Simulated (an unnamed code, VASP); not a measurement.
# MgS in two plane-wave programs

Wanted: the spread between two codes on one cell, functional and k mesh. The cell is taken from a series of runs on this material, whose earlier steps may have relaxed, scaled, displaced or heated it; both programs get it as it stands.

Program: the unnamed code. Level of theory: plane waves, with VASP 6.6.1 beside it; PBE. Results are calculated unless marked as measured.

### 1. The starting structure

The cell holds 4 atoms: 2 Mg and 2 S. Cell: a = 3.588 Å, b = 3.588 Å, c = 29.000 Å, α = 90.0°, β = 90.0°, γ = 90.0°. Vacuum lies along c.

### 2. VASP: zone-centre phonons, PBE

Second derivatives magnify differences that forces hide, and they need a tight electronic threshold.

Lines of VASP's logs that name or quote its potential files are left out.

Input file INCAR:

```
SYSTEM = MgS
PREC = Accurate
ENCUT = 600
EDIFF = 1E-08
NELM = 120
ISMEAR = 0
SIGMA = 0.01
LREAL = .FALSE.
ALGO = Normal
GGA = PE
NBANDS = 14
LORBIT = 11
LWAVE = .FALSE.
LCHARG = .FALSE.
ISIF = 2
IBRION = 8
LEPSILON = .TRUE.
LASPH = .TRUE.
GGA_COMPAT = .FALSE.
EFERMI = MIDGAP
NELMDL = -8
KPAR = 2
```

Input file POSCAR:

```
MgS
1.0
    2.5374112616      2.5374112616      0.0000000000
   -2.5374112616      2.5374112616      0.0000000000
    0.0000000000      0.0000000000     28.9999792000
Mg S
2 2
Direct
    0.0000000000      0.0000000000      0.2302859208
    0.5000000000      0.5000000000      0.3076454995
    0.5000000000      0.5000000000      0.2191985176
    0.0000000000      0.0000000000      0.3187329027
```

Input file KPOINTS:

```
Automatic mesh
0
Gamma
8 8 1
0 0 0
```

PAW data sets: Mg and S (PBE family, release 64).

Command:

```bash
> mpirun -np 2 vasp_std
```

Numbers of over 12 decimals in the logs are rounded to 6 here.

The log of the run:

```text
[banner, memory and clock lines left out]
running    2 mpi-ranks, on    1 nodes
 distrk:  each k-point on    1 cores,    2 groups
 distr:  one band on    1 cores,    1 groups

 POSCAR found type information on POSCAR MgS
 POSCAR found :  2 types and       4 ions
 LDA part: xc-table for (Slater+PW92), standard interpolation
 POSCAR, INCAR and KPOINTS ok, starting setup
 FFT: planning ... GRIDC
 FFT: planning ... GRID_SOFT
 FFT: planning ... GRID
 WAVECAR not read
 entering main loop
       N       E                     dE             d eps       ncg     rms          rms(c)
DAV:   1     0.118137171091E+03    0.11814E+03   -0.47726E+03   420   0.846E+02
DAV:   2     0.246871039246E+01   -0.11567E+03   -0.10559E+03   738   0.136E+02
DAV:   3    -0.168689168718E+02   -0.19338E+02   -0.19146E+02   560   0.685E+01
DAV:   4    -0.176008855656E+02   -0.73197E+00   -0.73119E+00   564   0.165E+01
DAV:   5    -0.176185011511E+02   -0.17616E-01   -0.17614E-01   610   0.259E+00
DAV:   6    -0.176190098353E+02   -0.50868E-03   -0.50861E-03   566   0.460E-01
DAV:   7    -0.176190316625E+02   -0.21827E-04   -0.21827E-04   598   0.883E-02
DAV:   8    -0.176190329027E+02   -0.12401E-05   -0.12400E-05   580   0.197E-02    0.653E+00
DAV:   9    -0.166310040584E+02    0.98803E+00   -0.16411E+00   534   0.610E+00    0.488E+00
DAV:  10    -0.164892526634E+02    0.14175E+00   -0.59893E-01   540   0.366E+00    0.298E+00
DAV:  11    -0.164839781090E+02    0.52746E-02   -0.49302E-02   564   0.138E+00    0.101E+00
DAV:  12    -0.164847709597E+02   -0.79285E-03   -0.38469E-03   528   0.439E-01    0.155E-01
DAV:  13    -0.164845375423E+02    0.23342E-03   -0.65367E-04   558   0.136E-01    0.952E-02
DAV:  14    -0.164839265614E+02    0.61098E-03   -0.11153E-03   546   0.173E-01    0.588E-02
[...]
DAV:  23    -0.164852417848E+02   -0.68159E-05   -0.19397E-07   540   0.203E-03    0.170E-03
DAV:  24    -0.164852465884E+02   -0.48037E-05   -0.82439E-08   522   0.127E-03    0.864E-04
DAV:  25    -0.164852491468E+02   -0.25584E-05   -0.46415E-08   494   0.761E-04    0.898E-04
DAV:  26    -0.164852495425E+02   -0.39563E-06    0.16271E-09   434   0.213E-04    0.154E-04
DAV:  27    -0.164852501247E+02   -0.58227E-06   -0.51798E-09   406   0.259E-04    0.108E-04
DAV:  28    -0.164852501655E+02   -0.40766E-07    0.28110E-09   420   0.775E-05    0.374E-05
DAV:  29    -0.164852501898E+02   -0.24343E-07    0.30028E-09   348   0.561E-05    0.238E-05
DAV:  30    -0.164852501959E+02   -0.60693E-08    0.31667E-09   402   0.286E-05
   1 F= -.16485250E+02 E0= -.16485250E+02  d E =0.000000E+00
 Linear response reoptimize wavefunctions to high precision
DAV:   1    -0.164852501980E+02   -0.20659E-08    0.31879E-09   348   0.143E-05
DAV:   2    -0.164852501980E+02   -0.18645E-10    0.32018E-09   420   0.639E-06
DAV:   3    -0.164852501979E+02    0.49567E-10    0.31850E-09   342   0.319E-06
 Linear response G [H, r] |phi>, progress :
  Direction:   1
       N       E                     dE             d eps       ncg     rms
RMM:   1    -0.780274053412E+02   -0.78027E+02   -0.70783E+01   960   0.632E+01
RMM:   2    -0.590501977584E+02    0.18977E+02   -0.51693E+00   783   0.149E+01
RMM:   3    -0.591985556418E+02   -0.14836E+00   -0.18782E-01   754   0.298E+00
RMM:   4    -0.592053009735E+02   -0.67453E-02   -0.75270E-03   764   0.627E-01
RMM:   5    -0.592056386882E+02   -0.33771E-03   -0.58782E-04   775   0.146E-01
RMM:   6    -0.592056561103E+02   -0.17422E-04   -0.58077E-05   802   0.370E-02
RMM:   7    -0.592056560738E+02    0.36517E-07   -0.99067E-06   802   0.981E-03
RMM:   8    -0.592056557662E+02    0.30760E-06   -0.51228E-07   822   0.266E-03
RMM:   9    -0.592056558345E+02   -0.68335E-07    0.98223E-06   797   0.763E-04
RMM:  10    -0.592056557918E+02    0.42649E-07    0.26105E-05   727   0.243E-04
RMM:  11    -0.592056555900E+02    0.20184E-06   -0.28436E-06   597   0.108E-04
RMM:  12    -0.592056555850E+02    0.50405E-08    0.86176E-08   479   0.763E-05
 Linear response G [H, r] |phi>, progress :
  Direction:   2
       N       E                     dE             d eps       ncg     rms
RMM:   1    -0.613339414261E+02   -0.61334E+02    0.57258E+01   980   0.622E+01
[...]
RMM:   9    -0.996980843663E+00   -0.14567E-03   -0.27555E-06  1069   0.879E-03    0.150E-03
RMM:  10    -0.997003789132E+00   -0.22945E-04   -0.24015E-06  1105   0.300E-03    0.207E-04
RMM:  11    -0.997010081059E+00   -0.62919E-05   -0.96033E-07  1137   0.778E-04    0.112E-04
RMM:  12    -0.997011426130E+00   -0.13451E-05    0.41032E-08  1089   0.228E-04    0.385E-05
RMM:  13    -0.997010671173E+00    0.75496E-06   -0.42618E-07   914   0.877E-05    0.118E-05
RMM:  14    -0.997010635369E+00    0.35805E-07   -0.19944E-09   697   0.524E-05    0.397E-06
 change of polarisation eV/A/(eV/A) component  2 :    -0.385     1.803    -0.000
 dielectric tensor                  component  2 :    -0.187     1.874    -0.000
 Linear response to external field, progress :
  Direction:   3
       N       E                     dE             d eps       ncg     rms          rms(c)
RMM:   1    -0.761042046120E+00   -0.76104E+00   -0.21829E+00   896   0.372E+00
RMM:   2    -0.774624900532E+00   -0.13583E-01   -0.14513E-02   775   0.695E-01    0.199E+00
RMM:   3    -0.357080960094E+00    0.41754E+00   -0.64060E-01   737   0.237E+00    0.565E-01
[...]
RMM:   2    -0.211290621478E-02    0.11495E-03   -0.24822E-04   988   0.998E-02    0.630E-02
RMM:   3    -0.206207652803E-02    0.50830E-04   -0.88605E-05   957   0.422E-02    0.346E-02
RMM:   4    -0.206622586410E-02   -0.41493E-05   -0.73761E-05   997   0.387E-02    0.749E-03
RMM:   5    -0.205403536128E-02    0.12191E-04   -0.11740E-05  1017   0.161E-02    0.219E-03
RMM:   6    -0.205567147998E-02   -0.16361E-05   -0.53894E-07  1088   0.413E-03    0.714E-04
RMM:   7    -0.205439009633E-02    0.12814E-05   -0.89268E-08  1069   0.167E-03    0.606E-04
RMM:   8    -0.205355975970E-02    0.83034E-06   -0.62800E-08  1094   0.109E-03    0.486E-05
RMM:   9    -0.205353666536E-02    0.23094E-07   -0.36520E-09  1113   0.359E-04    0.642E-05
RMM:  10    -0.205356813155E-02   -0.31466E-07    0.52218E-10  1104   0.922E-05    0.204E-05
RMM:  11    -0.205357636565E-02   -0.82341E-08    0.32673E-09  1112   0.402E-05    0.587E-06
 first order change of Fermi-energy  -0.47405E-04
 force on displaced ion       1 direction 1 :  -3.960   0.000  -0.000
 Born effective charge ion    1 direction 1 :   2.423   0.000   0.000
 Linear response progress:
  Degree of freedom:   2/  4
       N       E                     dE             d eps       ncg     rms          rms(c)
RMM:   1    -0.510191607395E-02   -0.51019E-02   -0.79321E-05   984   0.425E-01
RMM:   2    -0.458292989523E-02    0.51899E-03   -0.38403E-04   759   0.118E-01    0.686E-02
RMM:   3    -0.439597945229E-02    0.18695E-03   -0.13292E-04   819   0.450E-02    0.387E-02
RMM:   4    -0.428556356464E-02    0.11042E-03   -0.84170E-05   830   0.403E-02    0.165E-02
RMM:   5    -0.425215517047E-02    0.33408E-04   -0.22056E-05   812   0.239E-02    0.671E-03
RMM:   6    -0.424951515197E-02    0.26400E-05   -0.29420E-06   815   0.761E-03    0.223E-03
RMM:   7    -0.425053355505E-02   -0.10184E-05   -0.53877E-07   808   0.311E-03    0.781E-04
RMM:   8    -0.425122300409E-02   -0.68945E-06   -0.11311E-07   806   0.125E-03    0.461E-04
RMM:   9    -0.425221784052E-02   -0.99484E-06   -0.35076E-07   806   0.182E-03    0.388E-04
RMM:  10    -0.425272204065E-02   -0.50420E-06   -0.14320E-07   844   0.116E-03    0.151E-04
RMM:  11    -0.425275509930E-02   -0.33059E-07   -0.78573E-08   852   0.751E-04    0.138E-04
RMM:  12    -0.425282464951E-02   -0.69550E-07   -0.20452E-09   847   0.359E-04    0.620E-05
RMM:  13    -0.425290305869E-02   -0.78409E-07    0.43848E-08   848   0.286E-04    0.239E-05
RMM:  14    -0.425291367723E-02   -0.10619E-07    0.18841E-08   854   0.133E-04    0.215E-05
RMM:  15    -0.425292590744E-02   -0.12230E-07    0.95032E-08   853   0.899E-05    0.130E-05
RMM:  16    -0.425292202920E-02    0.38782E-08    0.62685E-08   849   0.446E-05    0.364E-06
 first order change of Fermi-energy  -0.12541E+01
 force on displaced ion       1 direction 3 :  -0.000  -0.000  -4.919
 Born effective charge ion    1 direction 3 :   0.000   0.000   0.424
 Linear response progress:
  Degree of freedom:   3/  4
       N       E                     dE             d eps       ncg     rms          rms(c)
RMM:   1    -0.106262307839E+00   -0.10626E+00    0.47114E-02  1345   0.212E+00
RMM:   2    -0.106515311383E+00   -0.25300E-03   -0.16738E-03   974   0.273E-01    0.116E-01
RMM:   3    -0.106993558865E+00   -0.47825E-03   -0.41664E-04   911   0.948E-02    0.538E-02
RMM:   4    -0.107557841371E+00   -0.56428E-03   -0.26593E-04   971   0.665E-02    0.186E-02
RMM:   5    -0.107631333681E+00   -0.73492E-04   -0.15045E-05  1019   0.240E-02    0.100E-02
RMM:   6    -0.107614051263E+00    0.17282E-04   -0.24721E-07  1115   0.431E-03    0.721E-03
RMM:   7    -0.107644623146E+00   -0.30572E-04   -0.12057E-06   930   0.429E-03    0.873E-04
RMM:   8    -0.107640738512E+00    0.38846E-05   -0.41936E-08  1104   0.834E-04    0.196E-04
RMM:   9    -0.107637688346E+00    0.30502E-05    0.16384E-08  1007   0.388E-04    0.135E-04
RMM:  10    -0.107638943427E+00   -0.12551E-05   -0.13126E-08  1026   0.162E-04    0.684E-05
RMM:  11    -0.107639324664E+00   -0.38124E-06    0.35735E-09  1133   0.710E-05    0.311E-05
RMM:  12    -0.107639288608E+00    0.36057E-07    0.98833E-08  1123   0.198E-05    0.930E-06
RMM:  13    -0.107639337918E+00   -0.49311E-07   -0.28870E-09  1066   0.780E-06    0.116E-06
RMM:  14    -0.107639330930E+00    0.69879E-08    0.30712E-08  1020   0.355E-06    0.173E-06
 first order change of Fermi-energy   0.21776E-03
 force on displaced ion       3 direction 1 :  -4.599   0.000   0.001
 Born effective charge ion    3 direction 1 :  -2.435   0.000  -0.000
 Linear response progress:
  Degree of freedom:   4/  4
       N       E                     dE             d eps       ncg     rms          rms(c)
RMM:   1    -0.139586526910E+00   -0.13959E+00    0.41971E-02   916   0.205E+00
RMM:   2    -0.139337625846E+00    0.24890E-03   -0.20649E-03   681   0.286E-01    0.906E-02
RMM:   3    -0.139414053448E+00   -0.76428E-04   -0.56860E-04   732   0.971E-02    0.370E-02
RMM:   4    -0.139495174274E+00   -0.81121E-04   -0.21173E-04   826   0.467E-02    0.246E-02
RMM:   5    -0.139357317323E+00    0.13786E-03   -0.34099E-05   807   0.264E-02    0.107E-02
RMM:   6    -0.139351315964E+00    0.60014E-05   -0.13754E-06   804   0.534E-03    0.754E-03
RMM:   7    -0.139353958495E+00   -0.26425E-05   -0.24756E-06   803   0.576E-03    0.147E-03
RMM:   8    -0.139340051665E+00    0.13907E-04   -0.18349E-07   761   0.191E-03    0.762E-04
RMM:   9    -0.139329789817E+00    0.10262E-04   -0.41162E-07   811   0.204E-03    0.482E-04
RMM:  10    -0.139329292618E+00    0.49720E-06   -0.14611E-07   829   0.105E-03    0.315E-04
RMM:  11    -0.139324912358E+00    0.43803E-05   -0.15023E-07   819   0.109E-03    0.137E-04
RMM:  12    -0.139324574095E+00    0.33826E-06   -0.23928E-08   845   0.473E-04    0.861E-05
RMM:  13    -0.139324396943E+00    0.17715E-06   -0.38549E-08   848   0.377E-04    0.784E-05
RMM:  14    -0.139324613861E+00   -0.21692E-06   -0.16533E-07   817   0.255E-04    0.373E-05
RMM:  15    -0.139324521371E+00    0.92490E-07    0.20787E-07   847   0.150E-04    0.200E-05
RMM:  16    -0.139324402359E+00    0.11901E-06   -0.26724E-08   850   0.900E-05    0.126E-05
RMM:  17    -0.139324393519E+00    0.88396E-08    0.95499E-08   852   0.359E-05    0.695E-06
 first order change of Fermi-energy   0.17181E+01
 force on displaced ion       3 direction 3 :  -0.000  -0.000  -5.739
 Born effective charge ion    3 direction 3 :   0.000   0.000  -0.424
 Born effective charges drift removed
 Linear response finished
```

[end of part 1 of 3]

[Lines on the potential files, build, host, timing and source positions are cut from VASP's logs without a mark.]

[Logs are printed without paths, hosts, clocks, repeated set-up lines and the standing remarks that a program may print on its own settings, such as how far it seeks lower states.]

[Hosts, paths, dates, database ids (printed as entryN), source tags and the programs' standing remarks are cut or masked in the printed files.]

[VASP runs that did not converge can be left out without a line of their own.]
